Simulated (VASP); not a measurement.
# 1T-TiSTe, 2 layers, AB: relaxation and electronic structure, part 2 of 3

Aim: model 1T-TiSTe, 2 layers, AB by a slab and find how far its highest filled level lies below the vacuum.

VASP 6.6.1; r2SCAN, no spin polarisation; plane waves and PAW (Te, Ti, S).

So far. Step 2 (Surface relaxation): The run ended after 7 ionic steps, 0.445 eV below its first step, once the forces on the free atoms met EDIFFG = -0.03.

**3. Vacuum level and density of states**

A static run writes the electrostatic potential without exchange and correlation (LVHAR), which is flat in the vacuum and gives the level to count from. The dipole correction cancels the field that unlike faces would set up across the vacuum.

The input, INCAR:

```
SYSTEM = TiTeS
PREC = Normal
ENCUT = 300
EDIFF = 1E-06
NELM = 120
ISMEAR = -1
SIGMA = 0.05
LREAL = .FALSE.
ALGO = Normal
METAGGA = R2SCAN
LASPH = .TRUE.
NBANDS = 32
LORBIT = 11
LWAVE = .TRUE.
LCHARG = .TRUE.
IDIPOL = 3
LDIPOL = .TRUE.
DIPOL = 0.5 0.5 0.503
LVHAR = .TRUE.
LVACPOTAV = .TRUE.
LELF = .TRUE.
NEDOS = 1500
```

The input, POSCAR:

```
TiTeS
1.0
    3.5800000000      0.0000000000      0.0000000000
   -1.7900000000      3.1003709455      0.0000000000
    0.0000000000      0.0000000000     26.8934986580
Te Ti S
2 2 2
Direct
    0.6666666667      0.3333333333      0.3202821404
    0.0000000000      0.0000000000      0.5633061727
    0.0000000000      0.0000000000      0.3897637378
    0.3333333333      0.6666666667      0.6329160368
    0.3333333333      0.6666666667      0.4351988176
    0.6666666667      0.3333333333      0.6780030583
```

The input, KPOINTS:

```
Automatic mesh
0
Gamma
9 9 1
0 0 0
```

PAW data sets: Te, Ti and S (PBE family, release 64).

On the command line:

```console
$ mpirun -np 2 vasp_std
```

The log of the run:

```text
[banner, memory and clock lines left out]
running    2 mpi-ranks, on    1 nodes
 distrk:  each k-point on    2 cores,    1 groups
 distr:  one band on    1 cores,    2 groups

 POSCAR found type information on POSCAR TeTiS
 POSCAR found :  3 types and       6 ions
 [... a notice as in an earlier step ...]

 LDA part: xc-table for (None), standard interpolation
 POSCAR, INCAR and KPOINTS ok, starting setup
 FFT: planning ... GRIDC
 FFT: planning ... GRID_SOFT
 FFT: planning ... GRID
 WAVECAR not read
 entering main loop
       N       E                     dE             d eps       ncg     rms          rms(c)
DAV:   1     0.108602284613E+03    0.10860E+03   -0.77844E+03   768   0.503E+02
DAV:   2    -0.818557233963E+02   -0.19046E+03   -0.17548E+03   928   0.139E+02
DAV:   3    -0.108596812343E+03   -0.26741E+02   -0.26128E+02   968   0.574E+01
DAV:   4    -0.109471467782E+03   -0.87466E+00   -0.87337E+00  1000   0.122E+01
DAV:   5    -0.109493052590E+03   -0.21585E-01   -0.21583E-01  1112   0.187E+00    0.224E+01
DAV:   6    -0.102348902601E+03    0.71441E+01   -0.12880E+01   976   0.308E+01    0.158E+01
DAV:   7    -0.116975395785E+03   -0.14626E+02   -0.68167E+01  1144   0.494E+01    0.265E+01
DAV:   8    -0.101480440003E+03    0.15495E+02   -0.54860E+01  1184   0.289E+01    0.134E+01
DAV:   9    -0.996366553432E+02    0.18438E+01   -0.44049E+00   992   0.144E+01    0.280E+00
DAV:  10    -0.994827439617E+02    0.15391E+00   -0.76214E-01  1016   0.562E+00    0.215E+00
DAV:  11    -0.994509743886E+02    0.31770E-01   -0.12969E-01   928   0.231E+00    0.127E+00
DAV:  12    -0.994312966634E+02    0.19678E-01   -0.42071E-02   944   0.136E+00    0.642E-01
DAV:  13    -0.994328728546E+02   -0.15762E-02   -0.29909E-02  1112   0.811E-01    0.526E-01
DAV:  14    -0.994327810900E+02    0.91765E-04   -0.25395E-02  1048   0.127E+00    0.357E-01
DAV:  15    -0.994315822904E+02    0.11988E-02   -0.55113E-03   856   0.520E-01    0.171E-01
DAV:  16    -0.994315399391E+02    0.42351E-04   -0.29429E-04   968   0.742E-02    0.158E-01
DAV:  17    -0.994317265783E+02   -0.18664E-03   -0.56169E-05   856   0.519E-02    0.133E-01
DAV:  18    -0.994321532494E+02   -0.42667E-03   -0.26833E-04   864   0.895E-02    0.774E-02
DAV:  19    -0.994323502576E+02   -0.19701E-03   -0.25041E-04  1024   0.841E-02    0.753E-02
DAV:  20    -0.994323769948E+02   -0.26737E-04   -0.68804E-05   864   0.345E-02    0.682E-02
DAV:  21    -0.994324179308E+02   -0.40936E-04   -0.43555E-06   840   0.117E-02    0.585E-02
DAV:  22    -0.994325345731E+02   -0.11664E-03   -0.44491E-05   960   0.363E-02    0.159E-02
DAV:  23    -0.994327654900E+02   -0.23092E-03   -0.84390E-05   864   0.406E-02    0.560E-02
DAV:  24    -0.994327543317E+02    0.11158E-04   -0.13218E-05   880   0.171E-02    0.428E-02
DAV:  25    -0.994327944790E+02   -0.40147E-04   -0.97302E-06   880   0.141E-02    0.117E-02
DAV:  26    -0.994328643986E+02   -0.69920E-04   -0.10937E-05   864   0.171E-02    0.104E-02
DAV:  27    -0.994328773378E+02   -0.12939E-04   -0.27128E-06   840   0.129E-02    0.646E-03
DAV:  28    -0.994328882822E+02   -0.10944E-04   -0.31129E-06   832   0.100E-02    0.511E-03
DAV:  29    -0.994328919073E+02   -0.36252E-05   -0.20056E-06   832   0.599E-03    0.437E-03
DAV:  30    -0.994328944223E+02   -0.25150E-05   -0.46937E-07   720   0.404E-03    0.537E-03
DAV:  31    -0.994328983309E+02   -0.39086E-05   -0.47663E-07   672   0.459E-03    0.408E-03
DAV:  32    -0.994328949841E+02    0.33468E-05   -0.69189E-07   696   0.462E-03    0.327E-03
DAV:  33    -0.994328938844E+02    0.10997E-05   -0.25575E-07   632   0.261E-03    0.204E-03
DAV:  34    -0.994328943095E+02   -0.42511E-06   -0.22363E-07   640   0.291E-03
|                                                                             |
|           W    W    AA    RRRRR   N    N  II  N    N   GGGG   !!!           |
|           W    W   A  A   R    R  NN   N  II  NN   N  G    G  !!!           |
|           W    W  A    A  R    R  N N  N  II  N N  N  G       !!!           |
|           W WW W  AAAAAA  RRRRR   N  N N  II  N  N N  G  GGG   !            |
|           WW  WW  A    A  R   R   N   NN  II  N   NN  G    G                |
|           W    W  A    A  R    R  N    N  II  N    N   GGGG   !!!           |
|                                                                             |
|     Did not find any points to average over, which means that no vacuum     |
|     field-free region was found. Please increase the size of  your cell     |
|     in the dimension of the dipole correction to obtain accurate            |
|     workfunction values.                                                    |
|                                                                             |

   1 F= -.99432894E+02 E0= -.99425825E+02  d E =-.141379E-01
 writing wavefunctions
```

Wall time 2.9 min (2 MPI ranks of AMD EPYC 7R43, shared host); peak memory 0.28 GiB.

From OUTCAR (step 3):

```text
The static configuration has the point symmetry C_3v.

 Found     12 irreducible k-points:

   k-points           NKPTS =     12   k-points in BZ     NKDIM =     12   number of bands    NBANDS=     32

   NELECT =      32.0000    total number of electrons

 dipolmoment           0.000000      0.000000      0.024959 electrons x Angstroem

 E-fermi :  -0.3269

 k-point     1 :       0.0000    0.0000    0.0000
  band No.  band energies     occupation
    ...
      8      -3.7365      2.00000
      9      -3.7281      2.00000
     10      -3.7281      2.00000
     11      -2.8651      2.00000
     12      -2.0307      2.00000
     13      -0.1397      0.04622
     14      -0.1397      0.04622
     15      -0.1344      0.04162
     16      -0.1344      0.04162
     17       0.4995      0.00000
    ...

 k-point     2 :       0.1111    0.0000    0.0000
  band No.  band energies     occupation
    ...
     12      -1.8685      2.00000
     13      -0.9515      1.99999
     14      -0.8991      1.99998
     15      -0.5300      1.96615
     16      -0.5014      1.94074
     17       0.1893      0.00007
     18       0.2313      0.00003
     19       0.8051      0.00000
     20       0.8606      0.00000
     21       1.1218      0.00000
    ...

  Total        0.6485776      0.6485776      0.2572550      0.0000000     -0.0000000      0.0000000
  in kB        3.4811967      3.4811967      1.3807986      0.0000000     -0.0000000      0.0000000
  external PRESSURE =       2.7810640 kB  Pullay stress =       0.0000000 kB

 POSITION                                       TOTAL-FORCE (eV/Angst)
 -----------------------------------------------------------------------------------
      1.79000      1.03346      8.61351         0.000000     -0.000000     -0.023434
      0.00000      0.00000     15.14927         0.000000     -0.000000      0.004782
      0.00000      0.00000     10.48211        -0.000000     -0.000000     -0.012501
     -0.00000      2.06691     17.02133        -0.000000      0.000000      0.018641
     -0.00000      2.06691     11.70402         0.000000     -0.000000     -0.010154
      1.79000      1.03346     18.23387        -0.000000      0.000000      0.022666
 -----------------------------------------------------------------------------------
    total drift:                               -0.000006     -0.000027      0.004216

  FREE ENERGIE OF THE ION-ELECTRON SYSTEM (eV)
  ---------------------------------------------------
  free  energy   TOTEN  =       -99.4328943095 eV

  energy  without entropy=      -99.4187564223  energy(sigma->0) =      -99.42582537

 vacuum level on the upper side and lower side of the slab         4.884         4.477

 total charge
# of ion       s       p       d       tot
------------------------------------------
    1        1.398   2.023   0.039   3.460
    2        1.401   2.014   0.040   3.455
    3        0.419   0.681   2.393   3.493
    4        0.420   0.685   2.394   3.499
    5        1.339   2.427   0.000   3.767
    6        1.339   2.430   0.000   3.768
--------------------------------------------------
tot          6.315  10.260   4.866  21.441

[... 6 parts as in an earlier step ...]

[... 6 further parts left out ...]
```

This step gave:

| Item | Value |
| --- | --- |
| electronic cycles | 34 |
| Fermi energy | -0.3269 eV |
| DOS at the Fermi level | 1.552 states/eV/cell |
| dipole moment | 0, 0, 0.02496 e·Å |
| vacuum levels | 4.884, 4.477 eV |
| work functions of the upper and lower face | 5.211, 4.804 eV |

The density of states has structure finer than the step of the table below, so its rows give means over 0.5 eV, whole bins alone (the curve runs from -12.0 to 7.99 eV). Peaks (eV: height): total -3.38: 14.3, 0.42: 9.07, 1.19: 16.8, 3.07: 11.1; Te s -11.71: 1.78, -11.20: 2.80, -10.84: 2.84; Te p -4.62: 1.33, -2.22: 1.98, -1.74: 2.13, 3.07: 1.29; Ti p -4.67: 0.638, 6.75: 0.864, 7.19: 0.649, 7.55: 0.630; Ti d -3.38: 4.12, 0.42: 6.41, 1.19: 12.6, 3.07: 6.40.

The density of states by energy, zero at the Fermi level; means over each step; values in states/eV/cell:

```
energy (eV)    total     Te s     Te p     Ti p     Ti d      S p
      -11.5     1.86     1.17   0.0180   0.0347   0.0462  0.00144
      -11.0     3.43     2.32   0.0233   0.0655    0.103  0.00241
      -10.5    0.451    0.314  0.00234  0.00865   0.0152   1.1e-4
      -10.0        0   4.5e-6        0        0        0        0
       -9.5        0        0        0        0        0        0
       -9.0        0        0        0        0        0        0
       -8.5        0        0        0        0        0        0
       -8.0        0        0        0        0        0        0
       -7.5        0        0        0        0        0        0
       -7.0        0        0        0        0        0        0
       -6.5        0        0        0        0        0        0
       -6.0   0.0607   2.9e-4  0.00906   3.6e-4  0.00519   0.0110
       -5.5     1.58   0.0105    0.212   0.0185    0.143    0.313
       -5.0     4.95   0.0432    0.452    0.219    0.527     1.26
       -4.5     6.64   0.0798    0.990    0.404    0.718     1.35
       -4.0     4.04   0.0520    0.312    0.202    0.654     1.18
       -3.5     9.75   0.0150    0.642    0.434     2.58     3.13
       -3.0     3.44   0.0255    0.554    0.166    0.636    0.767
       -2.5     3.86   0.0533     1.06    0.174    0.661    0.425
       -2.0     5.22   0.0731     1.52    0.324    0.709    0.633
       -1.5     4.46   0.0433     1.30    0.224    0.870    0.420
       -1.0     1.97  0.00261    0.592    0.113    0.578   0.0892
       -0.5     1.34  0.00767    0.297   0.0365    0.601   0.0539
        0.0     2.01  0.00347   0.0848   0.0257     1.34    0.112
        0.5     6.21   0.0127    0.249   0.0814     4.43    0.283
        1.0     7.85   0.0197    0.588    0.114     5.77    0.246
        1.5     8.44   0.0189    0.595    0.117     6.34    0.290
        2.0     1.29  0.00254   0.0362   0.0438    0.887   0.0882
        2.5     5.43   0.0356    0.262    0.117     3.40    0.437
        3.0     8.44   0.0850    0.941   0.0854     4.86    0.633
        3.5    0.977  0.00370    0.192  0.00563    0.474   0.0940
        4.0  0.00264        0   6.4e-4        0  0.00100   2.7e-4
        4.5    0.181  0.00210  0.00184   7.5e-4  0.00258   9.2e-4
        5.0     1.07   0.0114   0.0161   0.0291   0.0601   0.0139
        5.5     3.11   0.0296   0.0478    0.222    0.140   0.0503
        6.0     4.64   0.0390   0.0684    0.397    0.176    0.102
        6.5     4.35   0.0685    0.103    0.482    0.152   0.0751
        7.0     5.69   0.0760    0.142    0.580    0.215    0.115
        7.5     4.13   0.0426    0.107    0.429    0.217   0.0849
```

Zero at the Fermi level. Planar average of the electrostatic potential against height:

```
height (Å)  planar average of the electrostatic potential (eV)
         0                                                5.01
         1                                                4.81
         2                                                4.81
         3                                                4.80
         4                                                4.80
         5                                                4.80
         6                                                4.77
         7                                                4.12
         8                                               -7.45
         9                                               -13.7
        10                                               -2.71
        11                                               -5.11
        12                                               -8.05
        13                                                4.30
        14                                                2.40
        15                                               -16.9
        16                                               -4.10
        17                                               -3.76
        18                                               -11.2
        19                                                1.45
        20                                                5.07
        21                                                5.21
        22                                                5.21
        23                                                5.21
        24                                                5.21
        25                                                5.21
        26                                                5.21
```

Density of states in the PAW spheres, an atom over height of the layer and energy from the Fermi level.

Ten even steps from '_' (0.00 states/eV) to '@' (2.50 states/eV), each cell a mean:
```
__@@____@@__
__::____::__
________..__
....__....__
....__....__
::::__--::..
--::..::::..
--::..::::__
..__________
..--::..----
..****..****
__::::__::::
..::::..::::
::----::::--
__::::__::::
____________
____________
____________
____________
____________
____________
____________
```
Columns: height of the layer (Å) from 8.6 to 18.2 (not evenly spaced); rows upwards: energy from the Fermi level (eV) from -7.9 to 0.5.

Electrostatic potential energy in the ca plane at fractional y = 0.000, with atoms of Te and Ti within 0.2 Å of it. With pseudopotentials it is smooth inside the atoms' cores, unlike the true potential.

Ten even steps from '0' (-58 eV) to '9' (4 eV), each cell a mean:
```
99999999999999999877667889999984000068999999
99999999999999999987777899999997301489999999
99999999999999988998888999999999877899889999
99999999999999878899999889999999999998888889
99999999999999877899999889999999999998888889
99999999999999888899889999999999988998888899
99999999999999999988778899999998644789999999
99999999999999999987777899999996000179999999
99999999999999999877667789999983000058999999
```
Columns run along c (16.0 Å, from fractional 0.12 to 0.71 of the cell; values clipped at the 3rd and 97th percentile), rows up along a (3.6 Å). Atoms in or near the plane, at fractional coordinates: Te at (0.56, 0.00), Ti at (0.39, 0.00).

Valence density in the ca plane at fractional y = 0.000, with atoms of Te and Ti within 0.2 Å of it. It is the smooth field of the valence electrons, not physical close to the nuclei.

Ten even steps from '0' (-0.3 e/Å³) to '9' (1.0 e/Å³), each cell a mean:
```
22222222222222233336885332222346512554332222
22222222222222333344554333222235656654333333
22222222222223444443334443322233455443334443
22222222222233455443334554322222333333345554
22222222222233455443334554322222333333345665
22222222222233445443334444322223344433334554
22222222222223344443344433222234566543333333
22222222222222333345665332222345644654333322
22222222222222233336996322222346400464322222
```
Columns run along c (16.0 Å, from fractional 0.12 to 0.71 of the cell), rows up along a (3.6 Å). Atoms in or near the plane, at fractional coordinates: Te at (0.56, 0.00), Ti at (0.39, 0.00).

ELF in the ca plane at fractional y = 0.000, with atoms of Te and Ti within 0.2 Å of it. It is the smooth field of the valence electrons, not physical close to the nuclei.

Ten even steps from '0' (0.00) to '9' (0.93), each cell a mean:
```
00000000000000000011221000000000069997678741
00000000000000001234554200133320048998888631
00000000000000124677776311467752015788887412
00000000000000257888887423688874001234553103
00000000000111357898887524688874100112332003
00000000000000136788887412578763003567775212
00000000000000012456665200245531027998888521
00000000000000000123332100011110059998788731
00000000000000000001110000000000179996578741
```
Columns run along c (16.0 Å, from fractional 0.06 to 0.65 of the cell), rows up along a (3.6 Å). Atoms in or near the plane, at fractional coordinates: Te at (0.56, 0.00), Ti at (0.39, 0.00).

The map of layer states is cut here 0.5 eV above the Fermi level, so it leaves out the states above that.

The vacuum level lies 5.21 eV above the Fermi level at the upper face; the two faces differ by 0.41 eV, the step that the slab's dipole of 0.025 e·Å makes.

VASP counts the dipole in electrons times Å, so a positive number points the physical dipole along −c.

The program found no field-free point at its default tolerance, but its printed level agrees with the flat part of the planar average.

On this mesh the fine structure of the density of states is sampling noise, and high empty states may be cut by the number of bands.

[end of part 2 of 3]

[Lines on the potential files, build, host, timing and source positions are cut from VASP's logs without a mark.]

[Logs are printed without paths, hosts, clocks, repeated set-up lines and the standing remarks that a program may print on its own settings, such as how far it seeks lower states.]

[Hosts, paths, dates, database ids (printed as entryN), source tags and the programs' standing remarks are cut or masked in the printed files.]

[Runs that stopped without an error message from VASP are left out.]

[In band tables of VASP the shares of atoms and orbitals are scaled to a sum of 1 inside the atoms' spheres.]
